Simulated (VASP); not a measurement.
A convergence study with VASP on PtS₂ (atoms displaced from the space group 164 structure): one setting is varied, all else stays as given below, so the limit is that of these other settings. The cell's lengths are 1 % over those of the tabulated start and one atom is moved, so it is off equilibrium.

```
CELL_PARAMETERS angstrom
      1.78770    -3.09639     0.00000
      1.78770     3.09639     0.00000
      0.00000     0.00000     5.09040
ATOMIC_POSITIONS crystal
  Pt 0.00000 0.00000 0.00000
  S  0.33333 0.66667 0.23000
  S  0.68362 0.35028 0.77000
```

Computed with PBE GGA, VASP's PBE PAW potentials (set 64) (plane waves; VASP). The tightest run used: 1000 eV cut-off, 8×8×5 Γ-centred mesh, Gaussian smearing of 0.050 eV, potentials Pt S.

The reference is ENCUT = 1000, which took about 4 core-minutes. Times come from single runs on busy shared machines, so they are rough: good to a factor of about 2.

Problem. Of the settings ENCUT = 150; ENCUT = 200; ENCUT = 250; ENCUT = 300; ENCUT = 350; ENCUT = 400; ENCUT = 450; ENCUT = 500; ENCUT = 550; ENCUT = 600; ENCUT = 650; ENCUT = 700; ENCUT = 750; ENCUT = 800; ENCUT = 850; ENCUT = 1000, which is the lowest that keeps the difference from the reference in E (eV/atom) within 0.001 from there on, and what does it cost?

Solution. ENCUT = 300; its cost over the reference is about 1/7.
```csv
setting,difference in E (eV/atom),cost over the reference
ENCUT = 150,0.0830,about 1/20
ENCUT = 200,0.0490,about 1/10
ENCUT = 250,0.0068,about 1/9
ENCUT = 300,0.0005,about 1/7
ENCUT = 350,0.0008,about 1/5
ENCUT = 400,0.0004,about 1/5
ENCUT = 450,0.0003,about 1/3
ENCUT = 500,0.0003,about 1/3
ENCUT = 550,0.0002,about 1/3
ENCUT = 600,0.0000,about 1/2
ENCUT = 650,0.0000,about 1/2
ENCUT = 700,0.0001,within a factor of 2
ENCUT = 750,0.0000,within a factor of 2
ENCUT = 800,0.0000,within a factor of 2
ENCUT = 850,0.0000,within a factor of 2
ENCUT = 1000,0.0000,reference
```

Left out are rungs that failed or repeat a setting and relaxations that didn't move; long series are thinned to 24 rows.

The compound is PtS2 in the 1T layered structure. The cell was not relaxed at this level, it is distorted from the ideal structure.
